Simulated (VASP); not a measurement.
Computed with PBEsol GGA, VASP's PBE PAW potentials (set 64) (plane waves; VASP).

VASP input:

File POSCAR:
```
NiAl
1.0
  2.8365873372   0.0000000000   0.0000000000
  0.0000000000   2.8365873372   0.0000000000
  0.0000000000   0.0000000000   2.8365873372
Al Ni
1 1
Cart
  1.4182936686   1.4182936686   1.4182936686
  0.0000000000   0.0000000000   0.0000000000
```

### INCAR
```
# general
SYSTEM  = NiAl
PREC    = Accurate
ENCUT   = 500
LREAL   = .FALSE.
LASPH   = .TRUE.

# electronic loop
EDIFF   = 1E-6
NELM    = 100
ALGO    = Normal
LMAXMIX = 4

# smearing
ISMEAR  = 1
SIGMA   = 0.1

# functional
GGA     = PS

# ions
IBRION  = 2
NSW     = 40
ISIF    = 3
EDIFFG  = -0.02
PSTRESS = 50

# output
LWAVE   = .FALSE.
LCHARG  = .FALSE.
```

File KPOINTS:
```
Automatic mesh
0
Gamma
13 13 13
0 0 0
```

POTCAR, in this order: Al Ni (PBE.64 set). Program: vasp_std.

Problem. Predict the energy per atom (σ→0, without the pV term) and band gap (on the k-mesh).

Solution. 
energy per atom (σ→0): -5.791 eV/atom
band gap (on the k-mesh): none (metal, semimetal or under 0.01 eV)

### OSZICAR
```
...
DAV:   7    -0.116054651944E+02    0.34367E+01   -0.17582E+01  1856   0.823E+01    0.112E+00
DAV:   8    -0.115972875000E+02    0.81777E-02   -0.40539E-01  2046   0.808E+00    0.104E+00
DAV:   9    -0.115820246502E+02    0.15263E-01   -0.52435E-02  1948   0.376E+00    0.203E-01
DAV:  10    -0.115815831509E+02    0.44150E-03   -0.13867E-03  1932   0.569E-01    0.928E-02
DAV:  11    -0.115815780162E+02    0.51347E-05   -0.54657E-05  2374   0.934E-02    0.301E-02
DAV:  12    -0.115815763910E+02    0.16253E-05   -0.60792E-06  1830   0.438E-02    0.408E-03
DAV:  13    -0.115815761379E+02    0.25303E-06   -0.17574E-07   884   0.442E-03
   1 F= -.10869301E+02 E0= -.10869332E+02  d E =-.108693E+02
```

The compound is NiAl in the CsCl type structure. It was relaxed first under an external pressure of 5 GPa. F and E0 in the last line of OSZICAR include the pV term of this pressure, which the energy per atom leaves out. The run is not spin-polarised, so no magnetic state was tried. The electron count is odd and the run is not spin-polarised, which forces a metal.
